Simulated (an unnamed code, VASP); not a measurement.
# ZnF2 (1T-ZnF2, 1 layer): VASP beside the unnamed code, part 2 of 2

One calculation is typed for both programs; each brings its own data sets. How far apart do they land? Of the first pair: The structure shown is the start of the unnamed-code relaxation below; VASP solves that cell, so the two are compared at the walk's first step.

VASP 6.6.1 and the unnamed code.

So far: The structure; the unnamed code: relaxation, PBE; VASP: single point, PBE, start cell, pair 1.

## Step 3: VASP: single point, PBE, start cell, pair 1 (continued)

Level of this step: PBE; plane waves and PAW (F, Zn) (VASP).

Numbers of over 12 decimals in the logs are rounded to 6 here.

From OUTCAR (step 3):

```text
ion  position               nearest neighbor table
   1  0.667  0.333  0.446-   3 1.75   3 1.75   3 1.75
   2  0.333  0.667  0.554-   3 1.75   3 1.75   3 1.75
   3  0.000  0.000  0.500-   2 1.75   2 1.75   2 1.75   1 1.75   1 1.75   1 1.75

  LATTYP: Found a hexagonal cell.
 ALAT       =     2.4388940000
 C/A-ratio  =     7.8211127667

 Subroutine GETGRP returns: Found 12 space group operations
 (whereof 12 operations were pure point group operations)

The static configuration has the point symmetry D_3d.

 Found     19 irreducible k-points:

   k-points           NKPTS =     19   k-points in BZ     NKDIM =     19   number of bands    NBANDS=     19

   dimension x,y,z NGX =    18 NGY =   18 NGZ =  144
   dimension x,y,z NGXF=    36 NGYF=   36 NGZF=  288

   ENCUT  =  520.0 eV  38.22 Ry    6.18 a.u.   4.53  4.53 35.47*2*pi/ulx,y,z

   NELECT =      26.0000    total number of electrons

 k-points in reciprocal lattice and weights: Automatic mesh
   0.00000000  0.00000000  0.00000000       0.007
   0.08333333  0.00000000  0.00000000       0.042
   0.16666667  0.00000000  0.00000000       0.042
   0.25000000 -0.00000000  0.00000000       0.042
   0.33333333  0.00000000  0.00000000       0.042
   0.41666667 -0.00000000  0.00000000       0.042
   0.50000000 -0.00000000  0.00000000       0.021
   0.08333333  0.08333333  0.00000000       0.042
   0.16666667  0.08333333  0.00000000       0.083
[...]
0.33333333  0.25000000  0.00000000       0.083
   0.33333333  0.33333333  0.00000000       0.014

 dipolmoment           0.000000      0.000000     -0.000002 electrons x Angstroem

 average (electrostatic) potential at core
       1 -84.6085       2 -84.6085       3 -41.7633

 E-fermi :  -2.0446

 k-point     1 :       0.0000    0.0000    0.0000
  band No.  band energies     occupation
    ...
      9      -8.3342      2.00000
     10      -8.3342      2.00000
     11      -7.9527      2.00000
     12      -5.0072      2.00000
     13      -5.0072      2.00000
     14       0.9072      0.00000
     15       2.1536      0.00000
     16       2.4820      0.00000
     17       3.3044      0.00000
     18       3.7405      0.00000
    ...

 k-point     2 :       0.0833    0.0000    0.0000
  band No.  band energies     occupation
    ...
      9      -8.5444      2.00000
     10      -8.1087      2.00000
     11      -7.7353      2.00000
     12      -5.2480      2.00000
     13      -5.0426      2.00000
     14       1.2663      0.00000
     15       2.3867      0.00000
     16       2.7234      0.00000
     17       3.5382      0.00000
     18       3.9805      0.00000
    ...

 k-point     3 :       0.1667    0.0000    0.0000
  band No.  band energies     occupation
    ...
      9      -8.7005      2.00000
     10      -7.8454      2.00000
     11      -7.5566      2.00000
     12      -5.7090      2.00000
     13      -5.1093      2.00000
     14       2.1863      0.00000
     15       3.0666      0.00000
     16       3.4362      0.00000
     17       4.2042      0.00000
     18       4.6785      0.00000
    ...

  Total       28.5533740     28.5533697     19.4272904      0.0000000      0.0000000      0.0000000
  in kB      465.5754749    465.5754039    316.7706183      0.0000000      0.0000000      0.0000000
  external PRESSURE =     415.9738324 kB  Pullay stress =       0.0000000 kB

  energy-cutoff  :      520.00
  volume of cell :       98.26
      direct lattice vectors                 reciprocal lattice vectors
     2.438894000  0.000000000  0.000000000     0.410021920  0.236726284  0.000000000
    -1.219447000  2.112144000  0.000000000     0.000000000  0.473452568  0.000000000
     0.000000000  0.000000000 19.074865000     0.000000000  0.000000000  0.052425011

 POSITION                                       TOTAL-FORCE (eV/Angst)
 -----------------------------------------------------------------------------------
      1.21945      0.70405      8.50000        -0.000000     -0.000000     -9.412408
     -0.00000      1.40810     10.57486         0.000000      0.000000      9.412408
      0.00000      0.00000      9.53743        -0.000000      0.000000      0.000000
 -----------------------------------------------------------------------------------
    total drift:                                0.000000     -0.000000     -0.000542

  FREE ENERGIE OF THE ION-ELECTRON SYSTEM (eV)
  ---------------------------------------------------
  free  energy   TOTEN  =        -5.2815420903 eV

  energy  without entropy=       -5.2815420903  energy(sigma->0) =       -5.28154209

 vacuum level on the upper side and lower side of the slab         2.473         2.473

 total charge
# of ion       s       p       d       tot
------------------------------------------
    1        1.758   4.516   0.000   6.274
    2        1.758   4.516   0.000   6.274
    3        0.583   0.961  10.425  11.969
--------------------------------------------------
tot          4.099   9.994  10.425  24.518

[... 3 further parts left out ...]
```

## Step 4: Comparison

Known differences besides the potentials themselves: the cutoff is 420 eV in the unnamed code and 520 eV in VASP. Total energies have different zeros and are not compared.

Forces (eV/Å; atoms numbered as in POSCAR):

```csv
atom,"unnamed code x, y, z","VASP x, y, z"
F1,"0.000, 0.000, -8.919","0.000, 0.000, -9.412"
F2,"0.000, 0.000, 8.919","0.000, 0.000, 9.412"
Zn3,"0.000, 0.000, 0.000","0.000, 0.000, 0.000"
```

The forces differ by 233 meV/Å r.m.s., which is 5.2 % of the r.m.s. force of 4.437 eV/Å (both taken over all components). Where the cell holds vacuum, a pressure given here is an average over it and none of the material.

## Step 5: unnamed code: relaxation, PBE

This run makes the geometry at which the two programs are then compared.

The structure compared here is the end of the unnamed-code relaxation.

This is the run of step 2 again, met here at its other cell.

## Step 6: VASP: single point, PBE, cell relaxed in part, pair 2

The same cell, functional, mesh and smearing now go to VASP, with its own data sets.

Input file INCAR:

```
SYSTEM = ZnF2
PREC = Accurate
ENCUT = 600
EDIFF = 1E-06
NELM = 120
ISMEAR = -1
SIGMA = 0.05
LREAL = .FALSE.
ALGO = Normal
GGA = PE
NBANDS = 19
LORBIT = 11
LWAVE = .FALSE.
LCHARG = .FALSE.
ISIF = 2
LDIPOL = .TRUE.
IDIPOL = 3
DIPOL = 0.5 0.5 0.5
LVHAR = .TRUE.
LASPH = .TRUE.
GGA_COMPAT = .FALSE.
EFERMI = MIDGAP
NELMDL = -8
```

Input file POSCAR:

```
ZnF2
1.0
    3.1760439225      0.0000000000      0.0000000000
   -1.5880219612      2.7505347204      0.0000000000
    0.0000000000      0.0000000000     19.0748651544
F Zn
2 1
Direct
    0.6666666667      0.3333333333      0.4486971172
    0.3333333333      0.6666666667      0.5513026116
    0.0000000000      0.0000000000      0.5000002712
```

Input file KPOINTS:

```
Automatic mesh
0
Gamma
12 12 1
0 0 0
```

Potentials, in the order of the species: F and Zn (PBE family, release 64).

Started as:

```sh
> mpirun -np 1 vasp_std
```

The log of the run:

```text
[... set-up lines as in an earlier step ...]
 entering main loop
       N       E                     dE             d eps       ncg     rms          rms(c)
DAV:   1     0.248321301651E+03    0.24832E+03   -0.12355E+04   722   0.130E+03
DAV:   2     0.171026494301E+02   -0.23122E+03   -0.21887E+03   929   0.302E+02
DAV:   3    -0.124156522144E+02   -0.29518E+02   -0.29347E+02   873   0.128E+02
DAV:   4    -0.129053599907E+02   -0.48971E+00   -0.48945E+00   861   0.189E+01
[...]
DAV:  19    -0.114125275190E+02   -0.28999E-04   -0.12906E-05   855   0.483E-02    0.173E-03
DAV:  20    -0.114125318405E+02   -0.43215E-05   -0.14427E-06   683   0.269E-02    0.248E-03
DAV:  21    -0.114125327609E+02   -0.92039E-06   -0.15301E-06   666   0.204E-02
   1 F= -.11412533E+02 E0= -.11412533E+02  d E =-.113157E-20
```

Hardware: 1 MPI rank of AMD EPYC 9R14 (Zen 4), shared host.

OUTCAR, selected parts (step 6):

```text
  Total        0.1331878      0.1331878     -0.0172752      0.0000000     -0.0000000      0.0000000
  in kB        1.2805897      1.2805897     -0.1660996      0.0000000     -0.0000000      0.0000000
  external PRESSURE =       0.7983599 kB  Pullay stress =       0.0000000 kB

 POSITION                                       TOTAL-FORCE (eV/Angst)
 -----------------------------------------------------------------------------------
      1.58802      0.91684      8.55884        -0.000000      0.000000     -0.048792
     -0.00000      1.83369     10.51602         0.000000     -0.000000      0.048792
      0.00000      0.00000      9.53744        -0.000000      0.000000     -0.000000
 -----------------------------------------------------------------------------------
    total drift:                               -0.000000     -0.000000      0.009426

  FREE ENERGIE OF THE ION-ELECTRON SYSTEM (eV)
  ---------------------------------------------------
  free  energy   TOTEN  =       -11.4125327609 eV

  energy  without entropy=      -11.4125327609  energy(sigma->0) =      -11.41253276

[... 1 part as in an earlier step ...]

[... 2 further parts left out ...]
[key lines of the parts left out:]
E-fermi :  -5.2546
```

## Step 7: Comparison

What differs besides the data sets and the points named for the pairs above, as far as they apply: the cutoff is 420 eV in the unnamed code and 600 eV in VASP; the unnamed code's pressure holds a Pulay correction, VASP's none. Total energies have different zeros and are not compared.

Both answers:

```csv
quantity,unnamed code,VASP,difference
pressure (GPa),0.00,0.08,-0.08
gap on the k mesh (eV),4.542,4.481,+0.061
```

Forces (eV/Å; atoms numbered as in POSCAR):

```csv
atom,"unnamed code x, y, z","VASP x, y, z"
F1,"0.000, 0.000, 0.000","0.000, 0.000, -0.049"
F2,"0.000, 0.000, 0.000","0.000, 0.000, 0.049"
Zn3,"0.000, 0.000, 0.000","0.000, 0.000, 0.000"
```

The forces differ by 23 meV/Å r.m.s., where the r.m.s. force is 0.000 eV/Å in the unnamed code and 0.023 eV/Å in VASP: the atoms lie near their places of rest in the unnamed code, so a percentage would say little (all taken over all components). A gap on the mesh is an upper bound, since the band edges may lie between its points. Where the cell holds vacuum, a pressure given here is an average over it and none of the material.

## Step 8: What came out

| Item | Value |
| --- | --- |
| r.m.s. force difference (single point, PBE, start cell, pair 1) | 5.2 % of the r.m.s. force |
| r.m.s. force difference (single point, PBE, cell relaxed in part, pair 2) | 23 meV/Å |
| difference in gap on the k mesh (single point, PBE, cell relaxed in part, pair 2) | 0.061 eV |

What this shows: The r.m.s. force difference is 23 meV/Å (single point, PBE, cell relaxed in part, pair 2), beyond the 12 meV/Å picked in this series as the mark of a large difference. What causes the difference of the single point, PBE, start cell, pair 1 pair stays open here. What causes the difference of the single point, PBE, cell relaxed in part, pair 2 pair stays open here. Such differences can come from data sets, numerical settings and the points named under the comparisons, not from the functional's error against experiment.

[Lines on the potential files, build, host, timing and source positions are cut from VASP's logs without a mark.]

[Logs are printed without paths, hosts, clocks, repeated set-up lines and the standing remarks that a program may print on its own settings, such as how far it seeks lower states.]

[Hosts, paths, dates, database ids (printed as entryN), source tags and the programs' standing remarks are cut or masked in the printed files.]

[VASP runs that did not converge can be left out without a line of their own.]
